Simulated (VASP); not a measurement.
Relaxed, unreconstructed slabs of NaH (rock salt). Level of theory: PBE GGA, VASP's PBE PAW potentials (set 64) (plane waves; VASP).

Slab and bulk use different k-meshes, so the surface energy is good to a few per cent at best.

Q: Order the faces (110) [20 atoms], (100) [12 atoms] by surface energy, lowest first.

A: (100) [12 atoms] (0.20 J/m²), (110) [20 atoms] (0.46 J/m²)

Runs of the series that failed, ran out of time, didn't relax or are held back are left out, and each face is given by its thickest slab.

The cell is a thin slab with vacuum, built from NaH (rock salt).
